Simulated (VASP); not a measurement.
# A VASP study of FeGe2 (PBEsol + U): structure first, properties next, part 7 of 13

Wanted: the relaxed cell of FeGe2 and its properties. The start is a computed cell from the Materials Project.

VASP 6.6.1, plane waves and PAW; the level of theory is named at each step.

Still holding for the runs below: The magnetic order is the lowest of the few collinear ones that converged above; longer or canted patterns were not tried. The cell is doubled for it, so bands and modes from the zone boundary of the chemical cell fold onto Γ and the labels are those of the larger cell. The k-mesh is coarse for a metal. A U on the itinerant d states of such a compound is hard to justify; it moves the bands at the Fermi level and favours large moments.

So far. Step 7 (The orders side by side): The session goes on in the lowest magnetic state found: antiferromagnetic, q = (1/2, 1/2, 1/2). The next one lies 19.2 meV an atom higher. Step 8 (Full relaxation (PBEsol + U)): It ends with a largest force of 0.007 eV/Å and a pressure of 0.01 GPa. The relaxed cell has a = 6.056, c = 4.963 Å (conventional setting).

## (9) Second relaxation

Level of this step: PBEsol, DFT+U (Fe d 5 eV), spin-polarised from an antiferromagnetic start; plane waves and PAW (Fe, Ge_d) (VASP).

The basis stayed that of the start cell while the cell moved. A rerun from the cell reached resets it; the error of the finite cutoff stays.

The input, INCAR:

```
SYSTEM = FeGe2
PREC = Accurate
ENCUT = 410
EDIFF = 1E-06
NELM = 100
ISMEAR = 0
SIGMA = 0.05
LREAL = .FALSE.
ALGO = Normal
GGA = PS
NBANDS = 95
ISPIN = 2
MAGMOM = 2.75 -2.75 2.75 -2.75 0 0 0 0 0 0 0 0
LDAU = .TRUE.
LDAUTYPE = 2
LDAUL = 2 -1
LDAUU = 5 0
LDAUJ = 0 0
LDAUPRINT = 1
LASPH = .TRUE.
LMAXMIX = 4
LORBIT = 11
LWAVE = .FALSE.
LCHARG = .FALSE.
KPAR = 8
IBRION = 2
NSW = 60
ISIF = 3
EDIFFG = -0.01
```

The input, POSCAR:

```
FeGe2
1.0
    0.0000000000      0.0000000000      4.9627019843
    0.0000000000      6.0564872030      0.0000000000
   -6.0564872030      0.0000000000      0.0000000000
Fe Ge
4 8
Direct
    0.7500000000      0.0000000000      0.0000000000
    0.2500000000      0.5000000000      0.5000000000
    0.2500000000      0.0000000000      0.0000000000
    0.7500000000      0.5000000000      0.5000000000
    0.0000000000      0.1538229865      0.3461770135
    0.5000000000      0.6538229865      0.8461770135
    0.0000000000      0.3461770135      0.8461770135
    0.5000000000      0.8461770135      0.3461770135
    0.5000000000      0.1538229865      0.6538229865
    0.0000000000      0.6538229865      0.1538229865
    0.5000000000      0.3461770135      0.1538229865
    0.0000000000      0.8461770135      0.6538229865
```

The input, KPOINTS:

```
Automatic mesh
0
Gamma
5 4 4
0 0 0
```

The projector-augmented-wave data sets are Fe and Ge_d (PBE family, release 64).

Command:

```
$ mpirun -np 8 vasp_std
```

What it wrote:

```text
[... set-up lines as in an earlier step ...]
 entering main loop
       N       E                     dE             d eps       ncg     rms          rms(c)
DAV:   1     0.169051782305E+04    0.16905E+04   -0.47618E+04  8155   0.366E+03
DAV:   2     0.341324755916E+03   -0.13492E+04   -0.12668E+04  6840   0.981E+02
DAV:   3    -0.212659767174E+02   -0.36259E+03   -0.33790E+03  6840   0.265E+02
DAV:   4    -0.620432732576E+02   -0.40777E+02   -0.38853E+02  7753   0.957E+01
DAV:   5    -0.636432442739E+02   -0.16000E+01   -0.15776E+01  7747   0.224E+01    0.273E+01
DAV:   6    -0.707797244603E+02   -0.71365E+01   -0.54064E+01  7739   0.702E+01    0.445E+01
DAV:   7    -0.597517119885E+02    0.11028E+02   -0.26246E+01  7597   0.521E+01    0.917E+00
DAV:   8    -0.603891204852E+02   -0.63741E+00   -0.36068E+00  8506   0.830E+00    0.587E+00
DAV:   9    -0.605256171635E+02   -0.13650E+00   -0.57837E-01  9002   0.610E+00    0.235E+00
DAV:  10    -0.606105105854E+02   -0.84893E-01   -0.19214E-01  8376   0.235E+00    0.131E+00
DAV:  11    -0.606884375576E+02   -0.77927E-01   -0.83618E-02  8325   0.145E+00    0.695E-01
DAV:  12    -0.607295869357E+02   -0.41149E-01   -0.35358E-02  8355   0.696E-01    0.456E-01
DAV:  13    -0.607434821254E+02   -0.13895E-01   -0.18149E-02  8007   0.509E-01    0.303E-01
DAV:  14    -0.607475633093E+02   -0.40812E-02   -0.94444E-03  8418   0.410E-01    0.137E-01
DAV:  15    -0.607479470147E+02   -0.38371E-03   -0.27798E-03  7578   0.228E-01    0.893E-02
DAV:  16    -0.607479957784E+02   -0.48764E-04   -0.11805E-04  8091   0.475E-02    0.527E-02
DAV:  17    -0.607480245819E+02   -0.28804E-04   -0.84123E-05  7120   0.447E-02    0.232E-02
DAV:  18    -0.607480318883E+02   -0.73063E-05   -0.28681E-05  6186   0.249E-02    0.128E-02
DAV:  19    -0.607480335691E+02   -0.16808E-05   -0.24085E-06  6346   0.733E-03    0.675E-03
DAV:  20    -0.607480343051E+02   -0.73599E-06   -0.43784E-07  4158   0.368E-03
   1 F= -.60748034E+02 E0= -.60745206E+02  d E =-.607480E+02  mag=    -0.0000
 curvature:   0.00 expect dE= 0.000E+00 dE for cont linesearch  0.000E+00
 trial: gam= 0.00000 g(F)=  0.122E-04 g(S)=  0.240E-03 ort = 0.000E+00 (trialstep = 0.100E+01)
 search vector abs. value=  0.253E-03
 bond charge predicted
       N       E                     dE             d eps       ncg     rms          rms(c)
DAV:   1    -0.607516264685E+02   -0.35929E-02   -0.57030E-02  8242   0.212E+00    0.413E-01
DAV:   2    -0.607495380796E+02    0.20884E-02   -0.94893E-03  8082   0.106E+00    0.346E-01
DAV:   3    -0.607486127337E+02    0.92535E-03   -0.24628E-03  7680   0.589E-01    0.187E-01
DAV:   4    -0.607482452611E+02    0.36747E-03   -0.71037E-04  8896   0.151E-01    0.764E-02
DAV:   5    -0.607481570934E+02    0.88168E-04   -0.17689E-04  7776   0.118E-01    0.259E-02
DAV:   6    -0.607481452101E+02    0.11883E-04   -0.57349E-05  8076   0.558E-02    0.123E-02
DAV:   7    -0.607481440113E+02    0.11987E-05   -0.36846E-06  5901   0.124E-02    0.622E-03
DAV:   8    -0.607481439168E+02    0.94558E-07   -0.35892E-07  3952   0.415E-03
   2 F= -.60748144E+02 E0= -.60745379E+02  d E =-.109612E-03  mag=     0.0000
 trial-energy change:   -0.000110  1 .order   -0.000134   -0.000253   -0.000014
 step:   1.2363(harm=  1.0603)  dis= 0.00024  next Energy=   -60.748145 (dE=-0.111E-03)
 reached required accuracy - stopping structural energy minimisation
```

Elapsed: 1.9 min, on 8 MPI ranks of Intel Xeon 6975P-C (Granite Rapids), shared host; peak memory 3.9 GiB.

From OUTCAR (step 9):

```text
   ENCUT  =  410.0 eV  30.13 Ry    5.49 a.u.   8.19 10.00 10.00*2*pi/ulx,y,z

   NELECT =     144.0000    total number of electrons

atom =   1  type =  1  l = 2

 onsite density matrix

spin component  1

  0.9233  0.0000 -0.0000  0.0000  0.0000
  0.0000  0.9327  0.0000 -0.0000  0.0000
 -0.0000  0.0000  0.9266  0.0000 -0.0000
  0.0000 -0.0000  0.0000  0.9327 -0.0000
  0.0000  0.0000 -0.0000 -0.0000  0.9112

spin component  2

  0.1456 -0.0000  0.0000 -0.0000 -0.0000
 -0.0000  0.1533 -0.0000 -0.0000 -0.0000
  0.0000 -0.0000  0.5888 -0.0000  0.0000
 -0.0000 -0.0000 -0.0000  0.1533  0.0000
 -0.0000 -0.0000  0.0000  0.0000  0.7126

 occupancies and eigenvectors

  o =  0.1456  v =  0.0000  0.0000  0.0000  0.0000  0.0000  1.0000  0.0000  0.0000  0.0000  0.0000      0.0000  0.0000  0.0000  0.0000  0.0000  0.0000  0.0000  0.0000  0.0000  0.0000
  o =  0.1533  v =  0.0000  0.0000  0.0000  0.0000  0.0000  0.0000  0.0959 -0.0000 -0.9954 -0.0000      0.0000  0.0000  0.0000  0.0000  0.0000  0.0000  0.0000  0.0000  0.0000  0.0000
  o =  0.1533  v =  0.0000  0.0000  0.0000  0.0000  0.0000  0.0000 -0.9954 -0.0000 -0.0959  0.0000      0.0000  0.0000  0.0000  0.0000  0.0000  0.0000  0.0000  0.0000  0.0000  0.0000
  o =  0.5888  v =  0.0000  0.0000  0.0000  0.0000  0.0000  0.0000  0.0000 -1.0000  0.0000  0.0000      0.0000  0.0000  0.0000  0.0000  0.0000  0.0000  0.0000  0.0000  0.0000  0.0000
  o =  0.7126  v =  0.0000  0.0000  0.0000  0.0000  0.0000  0.0000 -0.0000 -0.0000  0.0000 -1.0000      0.0000  0.0000  0.0000  0.0000  0.0000  0.0000  0.0000  0.0000  0.0000  0.0000
  o =  0.9112  v =  0.0000  0.0000 -0.0000 -0.0000 -1.0000  0.0000  0.0000  0.0000  0.0000  0.0000      0.0000  0.0000  0.0000  0.0000  0.0000  0.0000  0.0000  0.0000  0.0000  0.0000
  o =  0.9233  v =  1.0000  0.0000  0.0000  0.0000  0.0000  0.0000  0.0000  0.0000  0.0000  0.0000      0.0000  0.0000  0.0000  0.0000  0.0000  0.0000  0.0000  0.0000  0.0000  0.0000
  o =  0.9266  v =  0.0000 -0.0000 -1.0000 -0.0000  0.0000  0.0000  0.0000  0.0000  0.0000  0.0000      0.0000  0.0000  0.0000  0.0000  0.0000  0.0000  0.0000  0.0000  0.0000  0.0000
  o =  0.9327  v =  0.0000  0.9258 -0.0000 -0.3781  0.0000  0.0000  0.0000  0.0000  0.0000  0.0000      0.0000  0.0000  0.0000  0.0000  0.0000  0.0000  0.0000  0.0000  0.0000  0.0000
  o =  0.9327  v =  0.0000 -0.3781  0.0000 -0.9258  0.0000  0.0000  0.0000  0.0000  0.0000  0.0000      0.0000  0.0000  0.0000  0.0000  0.0000  0.0000  0.0000  0.0000  0.0000  0.0000

atom =   2  type =  1  l = 2

 onsite density matrix

spin component  1

  0.1456 -0.0000  0.0000 -0.0000 -0.0000
 -0.0000  0.1533  0.0000 -0.0000 -0.0000
  0.0000  0.0000  0.5888 -0.0000  0.0000
 -0.0000 -0.0000 -0.0000  0.1533  0.0000
 -0.0000 -0.0000  0.0000  0.0000  0.7126

spin component  2

  0.9233  0.0000 -0.0000  0.0000  0.0000
  0.0000  0.9327 -0.0000 -0.0000  0.0000
 -0.0000 -0.0000  0.9266  0.0000 -0.0000
  0.0000 -0.0000  0.0000  0.9327 -0.0000
  0.0000  0.0000 -0.0000 -0.0000  0.9112

 occupancies and eigenvectors

  o =  0.1456  v =  1.0000  0.0000  0.0000  0.0000  0.0000  0.0000  0.0000  0.0000  0.0000  0.0000      0.0000  0.0000  0.0000  0.0000  0.0000  0.0000  0.0000  0.0000  0.0000  0.0000
  o =  0.1533  v =  0.0000 -0.0511  0.0000 -0.9987 -0.0000  0.0000  0.0000  0.0000  0.0000  0.0000      0.0000  0.0000  0.0000  0.0000  0.0000  0.0000  0.0000  0.0000  0.0000  0.0000
  o =  0.1533  v =  0.0000 -0.9987  0.0000  0.0511  0.0000  0.0000  0.0000  0.0000  0.0000  0.0000      0.0000  0.0000  0.0000  0.0000  0.0000  0.0000  0.0000  0.0000  0.0000  0.0000
  o =  0.5888  v =  0.0000 -0.0000 -1.0000 -0.0000  0.0000  0.0000  0.0000  0.0000  0.0000  0.0000      0.0000  0.0000  0.0000  0.0000  0.0000  0.0000  0.0000  0.0000  0.0000  0.0000
  o =  0.7126  v =  0.0000 -0.0000 -0.0000  0.0000 -1.0000  0.0000  0.0000  0.0000  0.0000  0.0000      0.0000  0.0000  0.0000  0.0000  0.0000  0.0000  0.0000  0.0000  0.0000  0.0000
[...]
o =  0.5888  v =  0.0000 -0.0000  1.0000  0.0000  0.0000  0.0000  0.0000  0.0000  0.0000  0.0000      0.0000  0.0000  0.0000  0.0000  0.0000  0.0000  0.0000  0.0000  0.0000  0.0000
  o =  0.7126  v =  0.0000  0.0000 -0.0000  0.0000  1.0000  0.0000  0.0000  0.0000  0.0000  0.0000      0.0000  0.0000  0.0000  0.0000  0.0000  0.0000  0.0000  0.0000  0.0000  0.0000
  o =  0.9112  v =  0.0000  0.0000  0.0000  0.0000  0.0000  0.0000  0.0000  0.0000  0.0000 -1.0000      0.0000  0.0000  0.0000  0.0000  0.0000  0.0000  0.0000  0.0000  0.0000  0.0000
  o =  0.9233  v =  0.0000  0.0000  0.0000  0.0000  0.0000  1.0000  0.0000  0.0000  0.0000  0.0000      0.0000  0.0000  0.0000  0.0000  0.0000  0.0000  0.0000  0.0000  0.0000  0.0000
  o =  0.9266  v =  0.0000  0.0000  0.0000  0.0000  0.0000  0.0000  0.0000  1.0000 -0.0000  0.0000      0.0000  0.0000  0.0000  0.0000  0.0000  0.0000  0.0000  0.0000  0.0000  0.0000
  o =  0.9327  v =  0.0000  0.0000  0.0000  0.0000  0.0000  0.0000  0.9998 -0.0000  0.0199  0.0000      0.0000  0.0000  0.0000  0.0000  0.0000  0.0000  0.0000  0.0000  0.0000  0.0000
  o =  0.9327  v =  0.0000  0.0000  0.0000  0.0000  0.0000  0.0000 -0.0199  0.0000  0.9998  0.0000      0.0000  0.0000  0.0000  0.0000  0.0000  0.0000  0.0000  0.0000  0.0000  0.0000

 E-fermi :   7.3659

 spin component 1
 k-point     1 :       0.0000    0.0000    0.0000
  band No.  band energies     occupation
    ...
     67       5.0253      1.00000
     68       5.4160      1.00000
     69       5.4720      1.00000
     70       5.6023      1.00000
     71       7.1667      1.00000
     72       7.3894      0.25269
     73       7.5361      0.00000
     74       7.6842      0.00000
     75       7.6843      0.00000
     76       7.7866      0.00000
    ...

 k-point     2 :       0.2000    0.0000    0.0000
  band No.  band energies     occupation
    ...
     67       5.6365      1.00000
     68       5.7497      1.00000
     69       5.8074      1.00000
     70       5.8075      1.00000
     71       5.8331      1.00000
     72       7.5184      0.00001
     73       7.5691      0.00000
     74       7.5691      0.00000
     75       7.8606      0.00000
     76       8.0406      0.00000
    ...

  Total       -0.0095540     -0.0095540      0.0154721      0.0000000      0.0000000      0.0000000
  in kB       -0.0839604     -0.0839604      0.1359688      0.0000000      0.0000000      0.0000000
  external PRESSURE =      -0.0106507 kB  Pullay stress =       0.0000000 kB

 POSITION                                       TOTAL-FORCE (eV/Angst)
 -----------------------------------------------------------------------------------
     -6.05846     -0.00000      3.72526         0.000000     -0.000000      0.000000
     -3.02923      3.02923      1.24175         0.000000     -0.000000      0.000000
     -6.05846      6.05846      1.24175         0.000000     -0.000000      0.000000
     -3.02923      3.02923      3.72526         0.000000     -0.000000      0.000000
     -2.09749      0.93174      4.96701        -0.002331     -0.002331     -0.000000
     -5.12672      3.96097      2.48351        -0.002331     -0.002331     -0.000000
     -5.12672      2.09749      4.96701        -0.002331      0.002331     -0.000000
     -2.09749      5.12672      2.48351        -0.002331      0.002331     -0.000000
     -3.96097      0.93174      2.48351         0.002331     -0.002331      0.000000
     -0.93174      3.96097     -0.00000         0.002331     -0.002331      0.000000
     -0.93174      2.09749      2.48351         0.002331      0.002331      0.000000
     -3.96097      5.12672     -0.00000         0.002331      0.002331      0.000000
 -----------------------------------------------------------------------------------
    total drift:                                0.000000      0.000000      0.000000

  FREE ENERGIE OF THE ION-ELECTRON SYSTEM (eV)
  ---------------------------------------------------
  free  energy   TOTEN  =       -60.7481439168 eV

  energy  without entropy=      -60.7426139785  energy(sigma->0) =      -60.74537895

 magnetization (x)
# of ion       s       p       d       tot
------------------------------------------
    1        0.012   0.008   2.870   2.891
    2       -0.012  -0.008  -2.870  -2.891
    3        0.012   0.008   2.870   2.891
    4       -0.012  -0.008  -2.870  -2.891
    5        0.000   0.000   0.000   0.000
    6        0.000   0.000   0.000   0.000
    7        0.000   0.000   0.000   0.000
    8        0.000   0.000   0.000   0.000
    9        0.000   0.000   0.000   0.000
   10        0.000   0.000   0.000   0.000
   11        0.000   0.000   0.000   0.000
   12        0.000   0.000   0.000   0.000
--------------------------------------------------
tot          0.000   0.000   0.000   0.000

[... 5 parts as in an earlier step ...]

[... 12 further parts left out ...]
```

CONTCAR:

```
FeGe2
   1.00000000000000
    -0.0000000000000000   -0.0000000000000000    4.9670137508355197
     0.0000000000000000    6.0584585696077200    0.0000000000000000
    -6.0584585696077200    0.0000000000000000   -0.0000000000000000
  Fe              Ge
     4     8
Direct
     0.7500000000000000    0.0000000000000000    1.0000000000000000
     0.2500000000000000    0.5000000000000000    0.5000000000000000
     0.2500000000000000    1.0000000000000000    1.0000000000000000
     0.7500000000000000    0.5000000000000000    0.5000000000000000
     1.0000000000000000    0.1537913000791863    0.3462086999208138
     0.5000000000000000    0.6537913000791863    0.8462086999208137
     1.0000000000000000    0.3462086999208138    0.8462086999208137
     0.5000000000000000    0.8462086999208137    0.3462086999208138
     0.5000000000000000    0.1537913000791863    0.6537913000791863
     0.0000000000000000    0.6537913000791863    0.1537913000791863
     0.5000000000000000    0.3462086999208138    0.1537913000791863
     0.0000000000000000    0.8462086999208137    0.6537913000791863
```

Little changed from the start: no atom moved by 0.005 Å and no cell edge by 0.1 %.

This step gave:

```
free energy (TOTEN)             : -60.7481 eV
energy at zero smearing         : -60.7454 eV
Fermi energy                    : 7.366 eV
pressure                        : -0.001065 GPa
SCF cycles over all ionic steps : 28
```

It ends with a largest force of 0.003 eV/Å and a pressure of 0.00 GPa.

(Continued in part 8 of 13.)

[Lines on the potential files, build, host, timing and source positions are cut from VASP's logs without a mark.]

[Logs are printed without paths, hosts, clocks, repeated set-up lines and the standing remarks that a program may print on its own settings, such as how far it seeks lower states.]

[Hosts, paths, dates, database ids (printed as entryN), source tags and the programs' standing remarks are cut or masked in the printed files.]

[A measured line is paired with the nearest computed mode of its activity, which favours agreement.]

[In band tables of VASP the shares of atoms and orbitals are scaled to a sum of 1 inside the atoms' spheres.]
